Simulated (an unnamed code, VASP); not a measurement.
# SnO2: VASP beside the unnamed code, part 3 of 3

Aim: how closely do two programs agree when they are given the same cell, functional and k mesh? The cell is taken from a series of runs on this material, whose earlier steps may have relaxed, scaled, displaced or heated it; both programs get it as it stands.

VASP 6.6.1 and the unnamed code.

So far: The structure; the unnamed code: zone-centre phonons, PBE; VASP: zone-centre phonons, PBE.

## 3. VASP: zone-centre phonons, PBE (continued)

Level of this step: PBE; plane waves and PAW (Sn_d, O) (VASP).

Numbers of over 12 decimals in the logs are rounded to 6 here.

OUTCAR, selected parts (step 3):

```text
ion  position               nearest neighbor table
   1  0.333  0.667  0.348-   2 2.17   3 2.17   2 2.17   3 2.17   2 2.17   3 2.17
   2  0.667  0.333  0.391-   1 2.17   1 2.17   1 2.17
   3  0.667  0.333  0.306-   1 2.17   1 2.17   1 2.17

  LATTYP: Found a hexagonal cell.
 ALAT       =     3.1019443762
 C/A-ratio  =     9.2522613301

 Subroutine GETGRP returns: Found 12 space group operations
 (whereof  6 operations were pure point group operations)

The static configuration has the point symmetry C_3v.
 The point group associated with its full space group is D_3h.

 Found     19 irreducible k-points:

   k-points           NKPTS =     19   k-points in BZ     NKDIM =     19   number of bands    NBANDS=     19

   dimension x,y,z NGX =    28 NGY =   28 NGZ =  240
   dimension x,y,z NGXF=    56 NGYF=   56 NGZF=  480

   ENCUT  =  600.0 eV  44.10 Ry    6.64 a.u.   6.20  6.20 57.32*2*pi/ulx,y,z

   NELECT =      26.0000    total number of electrons

 k-points in reciprocal lattice and weights: Automatic mesh
   0.00000000  0.00000000  0.00000000       0.007
   0.08333333  0.00000000  0.00000000       0.042
   0.16666667  0.00000000  0.00000000       0.042
   0.25000000  0.00000000  0.00000000       0.042
   0.33333333  0.00000000  0.00000000       0.042
   0.41666667  0.00000000  0.00000000       0.042
   0.50000000  0.00000000  0.00000000       0.021
   0.08333333  0.08333333  0.00000000       0.042
   0.16666667  0.08333333  0.00000000       0.083
[...]
0.33333333  0.25000000  0.00000000       0.083
   0.33333333  0.33333333  0.00000000       0.014

 average (electrostatic) potential at core
       1-112.3983       2 -80.3000       3 -80.3000

  Total        0.1279539      0.1279539      0.0825674      0.0000000      0.0000000     -0.0000000
  in kB        0.8572030      0.8572030      0.5531449      0.0000000      0.0000000     -0.0000000
  external PRESSURE =       0.7558503 kB  Pullay stress =       0.0000000 kB

  energy-cutoff  :      600.00
  volume of cell :      239.16
      direct lattice vectors                 reciprocal lattice vectors
     3.101944376  0.000000000  0.000000000     0.322378444  0.186125281 -0.000000000
    -1.550972188  2.686362631  0.000000000     0.000000000  0.372250562  0.000000000
     0.000000000  0.000000000 28.700000000     0.000000000 -0.000000000  0.034843206

 POSITION                                       TOTAL-FORCE (eV/Angst)
 -----------------------------------------------------------------------------------
     -0.00000      1.79091     10.00000        -0.000000      0.000000      0.000000
      1.55097      0.89545     11.23037         0.000000     -0.000000      0.065795
      1.55097      0.89545      8.76963         0.000000      0.000000     -0.065795
 -----------------------------------------------------------------------------------
    total drift:                                0.000000     -0.000000     -0.000088

 MACROSCOPIC STATIC DIELECTRIC TENSOR (including local field effects in DFT)
 ------------------------------------------------------
           1.825248     0.000000     0.000000
          -0.000000     1.825248     0.000000
           0.000000     0.000000     1.136477
 ------------------------------------------------------

 PIEZOELECTRIC TENSOR (including local field effects)  for field in x, y, z        (C/m^2)
          XX          YY          ZZ          XY          YZ          ZX
  --------------------------------------------------------------------------------
  x    -0.00000     0.00000     0.00000     0.11243     0.00000     0.00000
  y     0.11243    -0.11243     0.00000     0.00000     0.00000     0.00000
  z     0.00000     0.00000     0.00000    -0.00000     0.00000     0.00000

 BORN EFFECTIVE CHARGES (including local field effects) (in |e|, cummulative output)
 ---------------------------------------------------------------------------------
 ion    1
    1     4.13348     0.00000     0.00000
    2     0.00000     4.13348     0.00000
    3     0.00000     0.00000     0.62532
 ion    2
    1    -2.06674     0.00000     0.00000
    2     0.00000    -2.06674     0.00000
    3     0.00000     0.00000    -0.31266
 ion    3
    1    -2.06674     0.00000     0.00000
    2     0.00000    -2.06674    -0.00000
    3     0.00000     0.00000    -0.31266

 Eigenvectors and eigenvalues of the dynamical matrix
 ----------------------------------------------------

   1 f  =   18.586164 THz   116.780313 2PiTHz  619.967702 cm-1    76.866164 meV
             X         Y         Z           dx          dy          dz
     -0.000000  1.790908 10.000000    -0.000000    0.000000    0.000000
      1.550972  0.895454 11.230368     0.000000   -0.000000   -0.707107
      1.550972  0.895454  8.769632     0.000000   -0.000000    0.707107

   2 f  =   15.345894 THz    96.421096 2PiTHz  511.883927 cm-1    63.465490 meV
             X         Y         Z           dx          dy          dz
     -0.000000  1.790908 10.000000    -0.000000    0.000000    0.460737
      1.550972  0.895454 11.230368     0.000000   -0.000000   -0.627583
      1.550972  0.895454  8.769632     0.000000   -0.000000   -0.627583

   3 f  =    9.877895 THz    62.064646 2PiTHz  329.491117 cm-1    40.851674 meV
             X         Y         Z           dx          dy          dz
     -0.000000  1.790908 10.000000    -0.461293    0.000001    0.000000
      1.550972  0.895454 11.230368     0.627379   -0.000002    0.000000
      1.550972  0.895454  8.769632     0.627379   -0.000002    0.000000

   4 f  =    9.877895 THz    62.064646 2PiTHz  329.491117 cm-1    40.851674 meV
             X         Y         Z           dx          dy          dz
     -0.000000  1.790908 10.000000     0.000001    0.461293   -0.000000
      1.550972  0.895454 11.230368    -0.000002   -0.627379    0.000000
      1.550972  0.895454  8.769632    -0.000002   -0.627379    0.000000

   5 f/i=    0.000939 THz     0.005898 2PiTHz    0.031312 cm-1     0.003882 meV
             X         Y         Z           dx          dy          dz
     -0.000000  1.790908 10.000000     0.000000   -0.000000    0.887537
      1.550972  0.895454 11.230368     0.000000   -0.000000    0.325790
      1.550972  0.895454  8.769632     0.000000   -0.000000    0.325790

   6 f/i=    0.005584 THz     0.035088 2PiTHz    0.186276 cm-1     0.023095 meV
             X         Y         Z           dx          dy          dz
     -0.000000  1.790908 10.000000    -0.851322   -0.249919    0.000000
      1.550972  0.895454 11.230368    -0.312976   -0.091879    0.000000
      1.550972  0.895454  8.769632    -0.312976   -0.091879    0.000000

   7 f/i=    0.005584 THz     0.035088 2PiTHz    0.186276 cm-1     0.023095 meV
             X         Y         Z           dx          dy          dz
     -0.000000  1.790908 10.000000     0.249919   -0.851322   -0.000000
      1.550972  0.895454 11.230368     0.091879   -0.312976   -0.000000
      1.550972  0.895454  8.769632     0.091879   -0.312976   -0.000000

   8 f/i=    1.460765 THz     9.178257 2PiTHz   48.725874 cm-1     6.041236 meV
             X         Y         Z           dx          dy          dz
     -0.000000  1.790908 10.000000     0.000000   -0.000000    0.000000
      1.550972  0.895454 11.230368    -0.000349   -0.707107    0.000000
      1.550972  0.895454  8.769632     0.000349    0.707107    0.000000

   9 f/i=    1.460765 THz     9.178257 2PiTHz   48.725874 cm-1     6.041236 meV
             X         Y         Z           dx          dy          dz
     -0.000000  1.790908 10.000000    -0.000000   -0.000000   -0.000000
      1.550972  0.895454 11.230368    -0.707107    0.000349   -0.000000
      1.550972  0.895454  8.769632     0.707107   -0.000349   -0.000000

 MACROSCOPIC STATIC DIELECTRIC TENSOR IONIC CONTRIBUTION
 ------------------------------------------------------
           1.283066    -0.000000     0.000000
          -0.000000     1.283066    -0.000000
           0.000000    -0.000000     0.012184
 ------------------------------------------------------

 ELASTIC MODULI CONTR FROM IONIC RELAXATION (kBar)
 Direction    XX          YY          ZZ          XY          YZ          ZX
 --------------------------------------------------------------------------------
 XX         -14.5484      0.9288    -55.8074      0.0000     -0.0000     -0.0000
 YY           0.9288    -14.5484    -55.8074     -0.0000      0.0000     -0.0000
 ZZ         -55.8074    -55.8074   -457.3507      0.0000      0.0000     -0.0000
 XY           0.0000     -0.0000      0.0000     -7.7386     -0.0000      0.0000
 YZ          -0.0000      0.0000      0.0000     -0.0000     -0.0000      0.0000
 ZX          -0.0000     -0.0000     -0.0000      0.0000      0.0000     -0.0000
 --------------------------------------------------------------------------------

 PIEZOELECTRIC TENSOR IONIC CONTR  for field in x, y, z        (C/m^2)
          XX          YY          ZZ          XY          YZ          ZX
  --------------------------------------------------------------------------------
  x     0.00000    -0.00000     0.00000    -0.09376    -0.00000     0.00000
  y    -0.09376     0.09376    -0.00000     0.00000    -0.00000    -0.00000
  z    -0.00000    -0.00000    -0.00000    -0.00000    -0.00000     0.00000
```

The dielectric response converges more slowly with the mesh than energies do, so tensor and charges may still move on a finer one. With imaginary modes the cell is no minimum, so the ionic parts of its dielectric, piezoelectric and elastic tensors have no meaning.

## 4. Differences

Known differences besides the potentials themselves: fixed occupations in the unnamed code, narrow Gaussian smearing in VASP; the unnamed code cuts the interaction across the vacuum, VASP repeats the sheet without a dipole correction; VASP's response is taken on the typed mesh, the unnamed code refines its own for the field response alone; the cutoff is 420 eV in the unnamed code and 600 eV in VASP; VASP's log repeats an internal error in its field response. Total energies have different zeros and are not compared.

The two programs side by side:

```
                                                   quantity  unnamed  VASP  difference
optical mode 1 to 2 (imaginary, printed as negative) (cm⁻¹)   -74.8  -48.7       -26.1
                                 optical mode 3 to 4 (cm⁻¹)   323.6  329.5     -1.80 %
                                      optical mode 5 (cm⁻¹)   512.9  511.9     +0.19 %
                                      optical mode 6 (cm⁻¹)   619.0  620.0     -0.16 %
```

Not compared: the dielectric constant (it scales with the vacuum, whose height the programs need not share). Modes are paired by rising frequency, not by their patterns, so a pair may set unlike modes beside each other; they are those without the splitting of longitudinal modes. Where the cell holds vacuum, a pressure given here is an average over it and none of the material.

## 5. Summary of results

```
r.m.s. difference of the optical zone-centre modes, each program's sorted by frequency (zone-centre phonons, PBE) : 15 cm⁻¹
difference in optical mode 3 to 4 (zone-centre phonons, PBE)                                                      : -1.8 %
```

**Reading.** The r.m.s. difference of the optical zone-centre modes, each program's sorted by frequency is 15 cm⁻¹ (zone-centre phonons, PBE). Among the rows given in per cent, the largest difference of the zone-centre phonons, PBE pair is in optical mode 3 to 4, -1.8 %. What causes the difference of the zone-centre phonons, PBE pair stays open here. How closely two codes agree says nothing of how well the functional describes the real material.

Wall times of the underlying runs (PBE, SnO2, 3 atoms, k-mesh 12×12×1), on shared hosts:

| program | run | cutoff | hardware | wall time |
| --- | --- | --- | --- | --- |
| VASP | DFPT phonons and dielectric response | 600 eV | 1 × NVIDIA H100 80GB HBM3 (shared with other runs) with 1 MPI rank × 3 threads of AMD EPYC 7R13 (Zen 3) | not given |
| unnamed code | DFPT phonons and Raman tensors | 420 eV | 4 threads of Arm Neoverse V1 | 5.7 min |

[Lines on the potential files, build, host, timing and source positions are cut from VASP's logs without a mark.]

[Logs are printed without paths, hosts, clocks, repeated set-up lines and the standing remarks that a program may print on its own settings, such as how far it seeks lower states.]

[Hosts, paths, dates, database ids (printed as entryN), source tags and the programs' standing remarks are cut or masked in the printed files.]

[VASP runs that did not converge can be left out without a line of their own.]
